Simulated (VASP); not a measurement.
Input for VASP

File POSCAR:
```
Al
1
    0.0000000000     2.0250000000     2.0250000000
    2.0250000000     0.0000000000     2.0250000000
    2.0250000000     2.0250000000     0.0000000000
Al
1
Direct
  0.0000000000   0.0000000000   0.0000000000
```

### INCAR
```
SYSTEM = Al
PREC = Accurate
ENCUT = 180
EDIFF = 1E-6
NELM = 100
ALGO = Normal
LREAL = .FALSE.
LASPH = .TRUE.
ISMEAR = 1
SIGMA = 0.1
GGA = PE
LWAVE = .FALSE.
LCHARG = .FALSE.
ISIF = 3
IBRION = 2
NSW = 40
EDIFFG = -0.01
```

### KPOINTS
```
Automatic mesh
0
Gamma
12 12 12
0 0 0
```

POTCAR, in this order: Al (PBE.64 set). Program: vasp_std.

What VASP printed:

**standard output**
```
 POSCAR found type information on POSCAR Al
 POSCAR found :  1 types and       1 ions
 Reading from existing POTCAR
 Reading from existing POTCAR
 LDA part: xc-table for (Slater+PW92), standard interpolation
 POSCAR, INCAR and KPOINTS ok, starting setup
 WAVECAR not read
 entering main loop
       N       E                     dE             d eps       ncg     rms          rms(c)
DAV:   1    -0.305801827353E+01   -0.30580E+01   -0.57396E+02   875   0.138E+02
DAV:   2    -0.375313720647E+01   -0.69512E+00   -0.53098E+00  1030   0.140E+01
DAV:   3    -0.375539798644E+01   -0.22608E-02   -0.22608E-02   850   0.894E-01
DAV:   4    -0.375539916861E+01   -0.11822E-05   -0.11827E-05  1020   0.208E-02
DAV:   5    -0.375539916985E+01   -0.12415E-08   -0.14557E-08   835   0.485E-04    0.166E+00
DAV:   6    -0.374272439192E+01    0.12675E-01   -0.14481E-03   860   0.219E-01    0.936E-01
DAV:   7    -0.373321739991E+01    0.95070E-02   -0.44804E-03   880   0.383E-01    0.188E-01
DAV:   8    -0.373319670379E+01    0.20696E-04   -0.14693E-05   890   0.326E-02    0.115E-02
DAV:   9    -0.373319513816E+01    0.15656E-05   -0.70820E-07   690   0.485E-03    0.875E-04
DAV:  10    -0.373319500762E+01    0.13054E-06   -0.90903E-09   430   0.833E-04
   1 F= -.37331950E+01 E0= -.37334501E+01  d E =-.373320E+01
 curvature:   0.00 expect dE= 0.000E+00 dE for cont linesearch  0.000E+00
 trial: gam= 0.00000 g(F)=  0.298E-64 g(S)=  0.137E-03 ort = 0.000E+00 (trialstep = 0.100E+01)
 search vector abs. value=  0.137E-03
 bond charge predicted
       N       E                     dE             d eps       ncg     rms          rms(c)
DAV:   1    -0.373325613759E+01   -0.60999E-04   -0.95945E-04   885   0.183E-01    0.308E-02
DAV:   2    -0.373325246082E+01    0.36768E-05   -0.54545E-06   770   0.168E-02    0.109E-02
DAV:   3    -0.373325025278E+01    0.22080E-05   -0.67182E-07   500   0.465E-03    0.251E-03
DAV:   4    -0.373325023959E+01    0.13190E-07   -0.11463E-07   385   0.214E-03
   2 F= -.37332502E+01 E0= -.37335138E+01  d E =-.552320E-04
 trial-energy change:   -0.000055  1 .order   -0.000054   -0.000137    0.000029
 step:   0.8250(harm=  0.8250)  dis= 0.00000  next Energy=    -3.733251 (dE=-0.563E-04)
 reached required accuracy - stopping structural energy minimisation
```

**OUTCAR**
```
------------------------ aborting loop because EDIFF is reached ----------------------------------------
  FORCE on cell =-STRESS in cart. coord.  units (eV):
  Direction    XX          YY          ZZ          XY          YZ          ZX
  --------------------------------------------------------------------------------------
  Total        0.0065164      0.0065164      0.0065164     -0.0000000      0.0000000      0.0000000
  in kB        0.6314558      0.6314558      0.6314558     -0.0000000      0.0000000      0.0000000
  external PRESSURE =       0.6314558 kB  Pullay stress =       0.0000000 kB
  volume of cell :       16.53
      direct lattice vectors                 reciprocal lattice vectors
     0.000000000  2.021999163  2.021999163    -0.247280023  0.247280023  0.247280023
     2.021999163  0.000000000  2.021999163     0.247280023 -0.247280023  0.247280023
     2.021999163  2.021999163  0.000000000     0.247280023  0.247280023 -0.247280023
 POSITION                                       TOTAL-FORCE (eV/Angst)
 -----------------------------------------------------------------------------------
      4.04400      2.02200      2.02200         0.000000      0.000000      0.000000
 -----------------------------------------------------------------------------------
    total drift:                               -0.000000     -0.000000     -0.000000
  FREE ENERGIE OF THE ION-ELECTRON SYSTEM (eV)
  ---------------------------------------------------
  free  energy   TOTEN  =        -3.7332502396 eV

  energy  without entropy=       -3.7340408680  energy(sigma->0) =       -3.73351378

 reached required accuracy - stopping structural energy minimisation
```
(Selected blocks of OUTCAR.)

The run ends quietly. Is anything wrong with it?

The cause: ENCUT is too low for a cell relaxation, so Pulay stress can bias the volume. The run ends without an error. Against the sound run, the energy per atom (σ→0) rises by 0.020 eV/atom. The volume hardly changes here (16.53 against 16.51 Å³), and both runs stop with a small residual pressure below 0.1 GPa. To mend it, set ENCUT = 400.

The mended run (PBE GGA, plane waves, VASP's PBE PAW potentials (set 64)) converges, and its OSZICAR ends with
```
   2 F= -.37532688E+01 E0= -.37535369E+01  d E =-.958323E-04
```

The compound is Al in the fcc structure.
